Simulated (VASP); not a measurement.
Wanted: the native input for a VASP 6.6.1 run.

| Item | Value |
| --- | --- |
| Task | single point |
| Functional | r2SCAN |
| Potentials or basis | VASP PAW PBE potentials, release 64 (Zr_sv, Nb_sv, O) |
| Cutoff | 520 eV |
| k mesh | 6 × 6 × 6 |
| Occupations | gaussian, width 0.1 eV |
| Spin | no spin polarisation |
| Further INCAR settings | ALGO = Normal; EDIFF = 1e-06 |

The structure of ZrNbO4 lies in POSCAR:

```
ZrNbO4
1.0
    5.1289840000      0.0000000000      0.0000000000
    0.0000000000      5.1533000000      0.0000000000
   -1.0880910000      0.0000000000      5.2227200000
Zr Nb O
2 2 8
Direct
    0.2827860000      0.8009430000      0.2101020000
    0.2827860000      0.1990570000      0.7101020000
    0.7217420000      0.2993890000      0.2935180000
    0.7217420000      0.7006110000      0.7935180000
    0.0573710000      0.0817630000      0.3457880000
    0.9245000000      0.5765980000      0.1440830000
    0.9245000000      0.4234020000      0.6440830000
    0.0573710000      0.9182370000      0.8457880000
    0.4457880000      0.5026680000      0.4852750000
    0.5678450000      0.9966910000      0.5214210000
    0.4457880000      0.4973320000      0.9852750000
    0.5678450000      0.0033090000      0.0214210000
```

The cell was built by a generator and needn't be a form met in nature.

The input as run:

INCAR

```
PREC = Accurate
ENCUT = 520
EDIFF = 1E-6
ISMEAR = 0
SIGMA = 0.1
LREAL = False
LASPH = True
NELM = 150
ALGO = Normal
ISIF = 2
LWAVE = False
LCHARG = False
METAGGA = R2SCAN
LMIXTAU = True
KPAR = 8
```

KPOINTS

```
Automatic mesh
0
Gamma
  6 6 6
```

Potentials or basis: VASP PAW PBE potentials, release 64 (Zr_sv, Nb_sv, O).

Command:

```sh
$ cat potpaw_PBE.64/Zr_sv/POTCAR potpaw_PBE.64/Nb_sv/POTCAR potpaw_PBE.64/O/POTCAR > POTCAR
$ mpirun -np 8 vasp_std > vasp.out
```

Results of the run:

- Pressure: -3.7 GPa
- Largest force: 0.100 eV/Å
- Band gap on the k mesh: none (metal or under the smearing width)

Caveat: the PAW data sets were made with another functional, which shifts forces and pressure a little.

Run time: 3.7 min on 8 MPI ranks on Intel(R) Xeon(R) Platinum 8488C (Sapphire Rapids), on a shared host, peak memory 0.64 GiB a rank.
